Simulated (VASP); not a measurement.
VASP runs on Ti2Ag (space group I4/mmm) share one base input (PBEsol GGA, plane waves, VASP's PBE PAW potentials (set 64)) and change the settings named in each case.

### POSCAR
```
Ti2Ag
1
   -1.5031490000     1.5031490000     6.0343380000
    1.5031490000    -1.5031490000     6.0343380000
    1.5031490000     1.5031490000    -6.0343380000
Ti Ag
2 1
Direct
  0.3284900000   0.3284900000   0.0000000000
  0.6715100000   0.6715100000   0.0000000000
  0.0000000000   0.0000000000   0.0000000000
```

**KPOINTS**
```
Automatic mesh
0
Gamma
11 11 11
0 0 0
```

**INCAR**
```
! general
SYSTEM  = Ti2Ag
PREC    = Accurate
ENCUT   = 300
LREAL   = .False.   ! projection in real space or not
LASPH   = .True.

! electronic loop
EDIFF   = 1E-6
NELM    = 100   ! most electronic steps
ALGO    = Normal   ! blocked Davidson
LMAXMIX = 4   ! l cut-off of mixed one-centre charges

! smearing
ISMEAR  = 0   ! Gaussian
SIGMA   = 0.272   ! width (eV)

! functional
GGA     = PS

! ions
ISIF    = 2   ! forces and stress, cell fixed

! output
LWAVE   = .False.
LCHARG  = .False.
```

POTCAR, in this order: Ti_sv Ag (PBE.64 set). Program: vasp_std.

Task: The input is changed, and against the base run the pressure decreases by 0.05 GPa; the largest force decreases by 0.007 eV/Å. Which change was made?
A. KPOINTS 1×1×1 Γ-centred mesh
B. GGA removed, POTCAR Ti_sv Ag (LDA.64 set)
C. GGA_COMPAT = .FALSE., LNONCOLLINEAR = .TRUE., LSORBIT = .TRUE., MAGMOM = 0.0 0.0 0.0 0.0 0.0 0.0 0.0 0.0 0.0, program vasp_ncl

Result: C, GGA_COMPAT = .FALSE., LNONCOLLINEAR = .TRUE., LSORBIT = .TRUE., MAGMOM = 0.0 0.0 0.0 0.0 0.0 0.0 0.0 0.0 0.0, program vasp_ncl

At this cut-off the stress carries a Pulay error, which pulls relaxed volumes low.

The structure comes from a computed database's Ti2Ag entry (I4/mmm); how it stands against other phases isn't given here. The cell was not relaxed at this level. The electron count is odd and the run is not spin-polarised, which forces a metal.
